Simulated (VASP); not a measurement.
```
Fe
1.0
    2.83373     0.00000     0.00000
    0.00000     2.83373     0.00000
    0.00000     0.00000    28.97910
Fe
10
Direct
  0.50000   0.00000   0.27946
  0.00000   0.50000   0.32732
  0.50000   0.00000   0.37775
  0.00000   0.50000   0.42702
  0.50000   0.00000   0.47557
  0.00000   0.50000   0.52443
  0.50000   0.00000   0.57298
  0.00000   0.50000   0.62225
  0.50000   0.00000   0.67268
  0.00000   0.50000   0.72054
```
Starting moments (μB, in the order of the record's atoms Fe Fe Fe Fe Fe Fe Fe Fe Fe Fe): 2.5 2.5 2.5 2.5 2.5 2.5 2.5 2.5 2.5 2.5.

The numbers are results of PBE GGA, VASP's PBE PAW potentials (set 64) (plane waves; VASP 6.6.1), not measurements. Numerical set-up: PREC = Normal, 400 eV cut-off, 10×10×1 Γ-centred mesh, first-order Methfessel-Paxton smearing of 0.10 eV, potentials Fe.

**Question.** Estimate the cell moment, energy per atom (σ→0), band gap (on the k-mesh) with the smallest direct gap where there is one.

**Answer.** 
- band gap (on the k-mesh) = none (metal, semimetal or under 0.01 eV)
- cell moment = 24.48 μB
- energy per atom (σ→0) = -7.990 eV/atom

**Question.** Give the moment on each site (PAW-sphere projection).

**Answer.** 
| site | moment (μB) |
|---|---|
| Fe1 | 2.94 |
| Fe2 | 2.33 |
| Fe3 | 2.41 |
| Fe4 | 2.23 |
| Fe5 | 2.19 |
| Fe6 | 2.19 |
| Fe7 | 2.23 |
| Fe8 | 2.41 |
| Fe9 | 2.33 |
| Fe10 | 2.94 |

Total energies compare only between runs with the same potentials, cut-off and functional.

The cell is a thin slab with vacuum, built from Fe (bcc): (100) face.
